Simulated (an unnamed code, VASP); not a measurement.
# Cross-check of Ga4P3N between VASP and the unnamed code, part 2 of 2

Aim: how closely do two programs agree when they are given the same cell, functional and k mesh? The cell is generated by rule, not measured, and may not be a known phase. The cell is taken from a series of runs on this material, whose earlier steps may have relaxed, scaled, displaced or heated it; both programs get it as it stands.

VASP 6.6.1 and the unnamed code.

So far. Step 2 (VASP: single point, LDA): The run ends at a pressure of 0.06 GPa, with forces up to 0.034 eV/Å.

The structure was built from a prototype and need not be the compound's stable phase.

## Step 3: unnamed code: single point, LDA

Level of this step: the unnamed code beside VASP: Kohn-Sham DFT, plane waves, LDA (unnamed code).

The unnamed code runs on its PAW soft_1 files.

The same cell, functional (in two slightly different forms), mesh and smearing now go to the unnamed code, which takes its cutoff from its data sets.

The input, input.yaml:

```yaml
crystal:
  lattice:
    - [0.0102815172, 5.1620034144, -5.1734216301]
    - [5.1734216301, 5.1620034144, -0.0102815172]
    - [5.1837031474, 0.0, -5.1837031474]
  atoms:
    - { symbol: Ga, position: [-0.0114448837, -0.0114448837, 0.0377743732] }
    - { symbol: Ga, position: [-0.0003506769, 0.4996493231, 0.0003506769] }
    - { symbol: Ga, position: [0.4885551163, 0.4885551163, 0.0377743732] }
    - { symbol: Ga, position: [0.4996493231, -0.0003506769, 0.0003506769] }
    - { symbol: Ga, position: [0.0202901798, 0.5202901798, 0.4797098202] }
    - { symbol: Ga, position: [-0.0114448837, -0.0114448837, 0.4851153942] }
    - { symbol: Ga, position: [0.5202901798, 0.0202901798, 0.4797098202] }
    - { symbol: Ga, position: [0.4885551163, 0.4885551163, 0.4851153942] }
    - { symbol: P, position: [0.8742492893, 0.3742492893, 0.8750003251] }
    - { symbol: P, position: [0.8780053726, 0.8780053726, 0.8719946274] }
    - { symbol: P, position: [0.3742492893, 0.8742492893, 0.8750003251] }
    - { symbol: P, position: [0.3780053726, 0.3780053726, 0.8719946274] }
    - { symbol: "N", position: [0.8764463134, 0.8764463134, 0.3735536866] }
    - { symbol: P, position: [0.8742492893, 0.3742492893, 0.3765010964] }
    - { symbol: "N", position: [0.3764463134, 0.3764463134, 0.3735536866] }
    - { symbol: P, position: [0.3742492893, 0.8742492893, 0.3765010964] }
kpoints:
  mp_grid: { grid: [4, 4, 4] }
  band_path:
    path:
      - [[0.0, 0.0, 0.0], [0.5, 0.0, 0.0]]
      - [[0.0, 0.5, 0.0], [0.0, 0.0, 0.0], [0.0, 0.0, 0.5]]
      - [[0.5, 0.5, 0.5], [0.0, 0.0, 0.0]]
    npoints: 10
hamiltonian:
  xc: lda
  pseudopotentials: { kind: paw, paw: { folder: soft_1 }, xc_functional: pbe }
scf:
  occupations: { method: fermi_dirac, width: 0.02 }
  n_extra_bands: 9
output:
  eigenvalues: true
  write_density: true
  write_potential: true
  elf: true
  volumetric_format: npy
```

On the command line:

```
> dft run input.yaml --threads 8 --pin off --max-ram 17510MiB --backend cpu --events-out ev --progress --plain --runs-dir out
```

Numbers of over 12 decimals in the logs are rounded to 6 here.

What it wrote:

```text
scf.n_extra_bands = 9 over 72 filled bands (N_el = 144.0): the run solves 81 bands
Engine: dft, aarch64-unknown-linux-gnu
Pseudopotentials: kind: paw
Pseudopotential: Ga, paw, valence charge 13, recommended cutoff 420 eV (normal), soft_1/Ga.paw
Pseudopotential: P, paw, valence charge 5, recommended cutoff 420 eV (normal), soft_1/P.paw
Pseudopotential: N, paw, valence charge 5, recommended cutoff 420 eV (normal), soft_1/N.paw
Functional definition: SPW92
  exchange = slater_x
  correlation = pw_c
Crystal: 16 atoms, lattice volume = 276.314 Å³
Basis set: ecut = 420 eV, 5393 PW (Γ)
Bands: 81, of which v1, the nominal top of the filled ones, is band 72 counted from 1 (71 counted from 0)
Symmetry: 8 space group operations
Space group: Amm2 (ITA 38), of the structure as read, at distance tolerance 6.5e-5 Å
k-points: 18 of 64 (time reversal used)
Non-local potential: Ga, projectors of the file, l = 0: 2, l = 1: 2, l = 2: 3, l = 3: 1
Non-local potential: P, projectors of the file, l = 0: 2, l = 1: 2, l = 2: 1
Non-local potential: N, projectors of the file, l = 0: 2, l = 1: 2, l = 2: 1
PAW form: soft (Blöchl's): semilocal exchange-correlation on the pseudo side does not see the compensation charge
PAW frozen core: Ga, regenerated for the run's functional, and the local potential with it (the file was generated under x = pbe(κ = 0.804, μ = 0.219515), c = pbe(β = 0.066725))
PAW frozen core: P, regenerated for the run's functional, and the local potential with it (the file was generated under x = pbe(κ = 0.804, μ = 0.219515), c = pbe(β = 0.066725))
PAW frozen core: N, regenerated for the run's functional, and the local potential with it (the file was generated under x = pbe(κ = 0.804, μ = 0.219515), c = pbe(β = 0.066725))
PAW one-centre angular grid: Ga, 590 points (default); XC on 64 Gauss nodes
PAW one-centre angular grid: P, 110 points (default); XC on 64 Gauss nodes
PAW one-centre angular grid: N, 110 points (default); XC on 64 Gauss nodes
Initial density: superposition of atomic densities (chi_scale 0.1, normalization cell, long waves kept (reshape's long-wave potential 0.12 eV rms))
Initial wavefunctions: pseudopotential atomic-orbital guess
Functional: x = slater, c = lda
SCF iter   1: F=—  HF=-34767.166928 eV  |F-HF|=—  |Δ(HF+E_count)|=         —  Δρ=5.43e-2  dr2=1.03e1  ethr=3.10e-3  ⟨swp⟩=8.1  Hψ=6159  notcnv=0
preconditioner: auto → Resta (q_TF=auto, 2.447 Å⁻¹)  ε∞=4.9  [insulator: Δε(μ)=0.615 eV  Ē_g=13.518 eV  σ=0.020 eV  W_gap=1.00  n_scr=64 (ndim 8)  ℏωp=26.8 eV  f_vac=0.000  D(μ)=0.00/eV (n_scr^D=0)  ε∞_Penn≈4.9]
SCF iter   2: F=—  HF=-34764.826339 eV  |F-HF|=—  |Δ(HF+E_count)|=    2.34e0  Δρ=3.00e-2  dr2=2.92e0  ethr=3.10e-3  ⟨swp⟩=3.0  Hψ=2301  notcnv=0  defer=66
SCF iter   3: F=—  HF=-34764.001526 eV  |F-HF|=—  |Δ(HF+E_count)|=   8.25e-1  Δρ=1.09e-2  dr2=4.32e-1  ethr=2.03e-3  ⟨swp⟩=3.9  Hψ=2774  notcnv=0  defer=66
SCF iter   4: F=—  HF=-34763.889139 eV  |F-HF|=—  |Δ(HF+E_count)|=   1.12e-1  Δρ=3.53e-3  dr2=4.27e-2  ethr=3.00e-4  ⟨swp⟩=3.8  Hψ=3239  notcnv=0  defer=63
SCF iter   5: F=—  HF=-34763.882850 eV  |F-HF|=—  |Δ(HF+E_count)|=   6.29e-3  Δρ=1.08e-3  dr2=4.19e-3  ethr=2.97e-5  ⟨swp⟩=2.7  Hψ=2920  notcnv=0  defer=63
SCF iter   6: F=—  HF=-34763.883372 eV  |F-HF|=—  |Δ(HF+E_count)|=   5.22e-4  Δρ=9.33e-4  dr2=1.99e-3  ethr=2.91e-6  ⟨swp⟩=2.6  Hψ=2828  notcnv=0  defer=63
SCF iter   7: F=—  HF=-34763.882476 eV  |F-HF|=—  |Δ(HF+E_count)|=   8.97e-4  Δρ=1.26e-4  dr2=4.22e-5  ethr=1.38e-6  ⟨swp⟩=2.0  Hψ=2708  notcnv=0  defer=63
SCF iter   8: F=—  HF=-34763.882419 eV  |F-HF|=—  |Δ(HF+E_count)|=   5.68e-5  Δρ=3.52e-5  dr2=3.84e-6  ethr=2.93e-8  ⟨swp⟩=2.0  Hψ=2564  notcnv=0  defer=63
SCF iter   9: F=—  HF=-34763.882421 eV  |F-HF|=—  |Δ(HF+E_count)|=   2.64e-6  Δρ=3.54e-5  dr2=2.33e-6  ethr=2.67e-9  ⟨swp⟩=2.0  Hψ=2691  notcnv=0  defer=63
SCF iter  10: F=—  HF=-34763.882419 eV  |F-HF|=—  |Δ(HF+E_count)|=   2.08e-6  Δρ=6.48e-6  dr2=1.82e-7  ethr=1.62e-9  ⟨swp⟩=2.0  Hψ=2691  notcnv=0  defer=63
SCF iter  11: F=-34763.882419 eV  HF=-34763.882419 eV  |F-HF|=3.43e-9  |Δ(HF+E_count)|=   1.25e-8  Δρ=1.99e-6  dr2=1.45e-8  ethr=6.94e-11  ⟨swp⟩=12.9  Hψ=6235  notcnv=0
SCF 1 converged in 11 iterations: F = -34763.882419 eV  dr2 = 1.45e-8
  greatest PAW one-centre occupation: 0.995 electrons in one spin orbital (limit 2), on the Ga atom at site 6 (counted from 0), in its partial waves of l = 2
NSCF: frozen V_eff on 43 k-points
SCF converged after 11 iterations
Free energy (F): -34763.882419 eV
Harris-Foulkes:  -34763.882419 eV  (|F-HF|=3.43e-9)
Internal energy: -34763.881576 eV  (E = F + TS)
E sigma→0 (E₀):  -34763.881997 eV
Entropy (-TS):   -0.000844 eV (-0.053 meV/atom)
Fermi energy:    8.206993 eV
--- Per-component energies (eV) ---
  E_band       = -392.198051
  E_kinetic    = 1571.797252
  E_local      = -13147.559071  (includes V_loc(G=0)·N_el)
  E_nonlocal   = -447.097598
  E_hartree    = 7996.042301
  E_xc         = -1058.929027
  E_vxc        = -973.635934  (∫ρ·V_xc dr)
  E_paw        = -18745.837615  (= ΣΔE_a)
  E_vpaw       = -3387.790289  (= ΣTr[D̂ρ^β])
  E_aug_tail   = -0.000217  (compensation charges beyond the density's cutoff)
  E_ewald      = -10946.989649
  E_core_change = 14.692049  (= ΣΔE_core)
  E_smearing   = -0.000844  (= −TS)
  E_closure    = -0.000000  (closes the sum)
  Σ components = -34763.882419   (vs F -34763.882419, Δ=0.00e0)
--- Band table (eV; the first three rows and the last of 18) ---
  k-point 0: bands = [... 68 lower, 7.3129, 7.3607, 7.9957, 8.1787, 8.2646, 8.6238, 9.2823, 9.7442, ... 5 higher]
  k-point 1: bands = [... 68 lower, 6.5657, 7.2156, 7.9568, 8.0460, 8.2735, 9.3444, 9.7517, 10.1918, ... 5 higher]
  k-point 2: bands = [... 68 lower, 6.3368, 7.1663, 7.8191, 7.8250, 8.8165, 10.0137, 10.3917, 10.6026, ... 5 higher]
  k-point 17: bands = [... 68 lower, 6.6232, 6.8732, 7.1067, 7.1895, 9.8321, 10.3453, 10.6944, 10.7071, ... 5 higher]
```

It took 17 s on 8 threads of Arm Neoverse V1, shared host; peak memory 1.7 GiB.

The column dr2 measures how far the density is from self-consistency, as an energy; F and HF (Harris–Foulkes) agree once it is small.

## Step 4: Comparison

Known differences besides the potentials themselves: the cutoff is 420 eV in the unnamed code and 520 eV in VASP; VASP's log shows a relativistic correction to its local exchange, the unnamed code's none. Total energies have different zeros and are not compared.

Both answers:

```tsv
quantity	unnamed code	VASP	difference
gap on the k mesh (eV)	0.086	0.086	0.000
```

A gap on the mesh is an upper bound, since the band edges may lie between its points.

## Step 5: Results

- difference in gap on the k mesh (single point, LDA): -3.6e-4 eV

In words: The difference in gap on the k mesh is -3.6e-4 eV (single point, LDA), within the 0.08 eV picked in this series as the mark of a large difference. Such differences can come from data sets, numerical settings and the points named under the comparisons, not from the functional's error against experiment.

[Lines on the potential files, build, host, timing and source positions are cut from VASP's logs without a mark.]

[Logs are printed without paths, hosts, clocks, repeated set-up lines and the standing remarks that a program may print on its own settings, such as how far it seeks lower states.]

[Hosts, paths, dates, database ids (printed as entryN), source tags and the programs' standing remarks are cut or masked in the printed files.]

[VASP runs that did not converge can be left out without a line of their own.]
